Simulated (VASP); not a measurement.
Level of theory: r2SCAN meta-GGA, VASP's PBE PAW potentials (set 64) (plane waves; VASP).

Input for VASP

### POSCAR
```
EuO
1
    0.0000000000     2.4676889616     2.4676889616
    2.4676889616     0.0000000000     2.4676889616
    2.4676889616     2.4676889616     0.0000000000
Eu O
1 1
Direct
  0.0000000000   0.0000000000   0.0000000000
  0.5000000000   0.5000000000   0.5000000000
```

### KPOINTS
```
K-points
0
Gamma
  8 8 8
0 0 0
```

### INCAR
```
# general
SYSTEM  = EuO
PREC    = Accurate
ENCUT   = 600
LREAL   = F
LASPH   = T

# electronic loop
EDIFF   = 1E-7
NELM    = 100
ALGO    = Normal
LMAXMIX = 6
LMIXTAU = T

# smearing
ISMEAR  = 0
SIGMA   = 0.05

# functional
METAGGA = R2SCAN

# ions
ISIF    = 2

# output
LWAVE   = F
LCHARG  = F
```

POTCAR, in this order: Eu_2 O (PBE.64 set). Program: vasp_std.

Output

### OSZICAR
```
       N       E                     dE             d eps       ncg     rms          rms(c)
DAV:   1     0.712588076020E+02    0.71259E+02   -0.69962E+03   654   0.142E+03
DAV:   2    -0.360836307526E+02   -0.10734E+03   -0.10025E+03   927   0.343E+02
DAV:   3    -0.446033730103E+02   -0.85197E+01   -0.83561E+01  1004   0.101E+02
DAV:   4    -0.447168400019E+02   -0.11347E+00   -0.11321E+00  1044   0.103E+01
DAV:   5    -0.447175813069E+02   -0.74131E-03   -0.74119E-03   940   0.684E-01    0.187E+01
DAV:   6    -0.400943518468E+02    0.46232E+01   -0.80321E+00   994   0.289E+01    0.159E+01
DAV:   7    -0.400264524017E+02    0.67899E-01   -0.37040E-01   837   0.775E+00    0.954E+00
DAV:   8    -0.410061546758E+02   -0.97970E+00   -0.57011E-01   900   0.103E+01    0.103E+00
DAV:   9    -0.401926393935E+02    0.81352E+00   -0.27330E-01   894   0.800E+00    0.457E-01
DAV:  10    -0.402790101166E+02   -0.86371E-01   -0.88461E-02   986   0.355E+00    0.660E-01
DAV:  11    -0.402318439054E+02    0.47166E-01   -0.47028E-02   936   0.263E+00    0.365E-01
DAV:  12    -0.402301281168E+02    0.17158E-02   -0.67513E-03   704   0.114E+00    0.662E-02
DAV:  13    -0.402305133631E+02   -0.38525E-03   -0.24098E-03   912   0.506E-01    0.124E-01
DAV:  14    -0.402310166453E+02   -0.50328E-03   -0.12570E-04   895   0.135E-01    0.921E-02
DAV:  15    -0.402313277683E+02   -0.31112E-03   -0.29986E-04   910   0.168E-01    0.149E-02
DAV:  16    -0.402313941991E+02   -0.66431E-04   -0.47749E-05   927   0.909E-02    0.598E-03
DAV:  17    -0.402313935738E+02    0.62531E-06   -0.44458E-07   749   0.838E-03    0.562E-03
DAV:  18    -0.402313948703E+02   -0.12965E-05   -0.10596E-07   478   0.393E-03    0.600E-03
DAV:  19    -0.402313969497E+02   -0.20794E-05   -0.25903E-06   745   0.168E-02    0.326E-03
DAV:  20    -0.402313971098E+02   -0.16007E-06   -0.26111E-07   687   0.629E-03    0.274E-03
DAV:  21    -0.402313970233E+02    0.86494E-07   -0.88149E-09   373   0.129E-03
   1 F= -.40231397E+02 E0= -.40231397E+02  d E =-.498475E-17
```

OUTCAR:
```
------------------------ aborting loop because EDIFF is reached ----------------------------------------
  FORCE on cell =-STRESS in cart. coord.  units (eV):
  Direction    XX          YY          ZZ          XY          YZ          ZX
  --------------------------------------------------------------------------------------
  Total       -0.0398953     -0.0398953     -0.0398953      0.0000000      0.0000000      0.0000000
  in kB       -2.1268213     -2.1268213     -2.1268213      0.0000000      0.0000000      0.0000000
  external PRESSURE =      -2.1268213 kB  Pullay stress =       0.0000000 kB
  volume of cell :       30.05
      direct lattice vectors                 reciprocal lattice vectors
     0.000000000  2.467688962  2.467688962    -0.202618729  0.202618729  0.202618729
     2.467688962  0.000000000  2.467688962     0.202618729 -0.202618729  0.202618729
     2.467688962  2.467688962  0.000000000     0.202618729  0.202618729 -0.202618729
 POSITION                                       TOTAL-FORCE (eV/Angst)
 -----------------------------------------------------------------------------------
      0.00000      0.00000      0.00000        -0.000000     -0.000000     -0.000000
      2.46769      2.46769      2.46769         0.000000      0.000000      0.000000
 -----------------------------------------------------------------------------------
    total drift:                                0.000000      0.000000      0.000000
  FREE ENERGIE OF THE ION-ELECTRON SYSTEM (eV)
  ---------------------------------------------------
  free  energy   TOTEN  =       -40.2313970233 eV

  energy  without entropy=      -40.2313970233  energy(sigma->0) =      -40.23139702
```
(Selected blocks of OUTCAR.)

The 4f electrons are frozen in the core of the lanthanide potential, so 4f levels, which can set the real gap, and their magnetism are missing.

The compound is EuO in the rock salt structure. It was relaxed first, which changed the volume by -11 %.
